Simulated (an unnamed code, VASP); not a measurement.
One calculation of B3C, two programs

```
B C
1.0
     0.00000    2.62826    2.62826
     2.62826    0.00000    2.62826
     2.62826    2.62826    0.00000
B C
3 1
Direct
  0.75000 0.75000 0.75000
  0.25000 0.25000 0.25000
  0.50000 0.50000 0.50000
  0.00000 0.00000 0.00000
```

Alike in both runs: task relaxation of cell and atoms; functional PBE; k mesh 6 × 6 × 6; occupations gaussian, width 0.1 eV; no spin polarisation.

|  | VASP | unnamed code |
| --- | --- | --- |
| version | VASP 6.6.1 | unnamed code |
| potentials or method | VASP PAW PBE potentials, release 64 (B, C) | scalar-relativistic, plane waves, PAW |
| plane-wave cutoff (eV) | 600 | 420 |
| valence electrons in the cell | 13 | 13 |

```csv
,VASP,unnamed code,unnamed code less VASP
"gap on the k mesh at the Fermi level, each at its own relaxed structure (eV)",none,none,-
relaxed volume (Å³/atom),6.48,6.49,+0.011
relaxed cell length with the largest relative difference (Å),3.322,3.323,+0.0019
energy change over the relaxation (meV/atom),-382,-381,+1.7
```

A gap of «none» marks a metal or a gap that the smearing closes.

Caveats: the volume moved by over 15 % (VASP).

Cost of the runs:

- unnamed code: 3.3 s of wall time on 1 thread of an Arm Neoverse V2, started by `dft run input.yaml --threads 1 --pin off --max-ram 2560MiB --backend cpu --events-out ev --progress --plain --runs-dir out`.

Each time is that of a single run on a host shared with other jobs, which can slow it. The unnamed code's time covers its whole relaxation, of 6 steps. The unnamed code was a development build.
